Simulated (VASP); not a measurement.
The cell holds one Bi2Te3 (tetradymite) monolayer, with vacuum along c. Ionisation potential and electron affinity count from the cell's own band edges, surface states included. HSE06 is taken at the same geometry.

Input:

```
Bi2Te3
1.0
    4.43486     0.00000     0.00000
   -2.21743     3.84070     0.00000
    0.00000     0.00000    24.64782
Bi Te
2 3
Direct
  0.33333   0.66667   0.41686
  0.00000   0.00000   0.58314
  0.00000   0.00000   0.34737
  0.66667   0.33333   0.50000
  0.33333   0.66667   0.65263
```

Level of theory: PBE GGA, VASP's PBE PAW potentials (set 64) (plane waves; VASP). Numerical set-up: 400 eV cut-off, 12×12×1 Γ-centred mesh, Gaussian smearing of 0.050 eV, potentials Bi_d Te.

Problem. Predict its energy to cut it from the bulk, per area, ionisation potential, electron affinity, ionisation potential (HSE06), electron affinity (HSE06), HSE06 gap on the mesh.

Solution. 
The energy to cut it from the bulk, per area is 2.3 meV/Å², the ionisation potential comes out as 5.48 eV and the electron affinity is 4.56 eV. The ionisation potential (HSE06) is 5.87 eV. The electron affinity (HSE06) is 4.50 eV and the HSE06 gap on the mesh comes out as 1.38 eV.

The cell is a sheet with vacuum, built from Bi2Te3 (tetradymite).
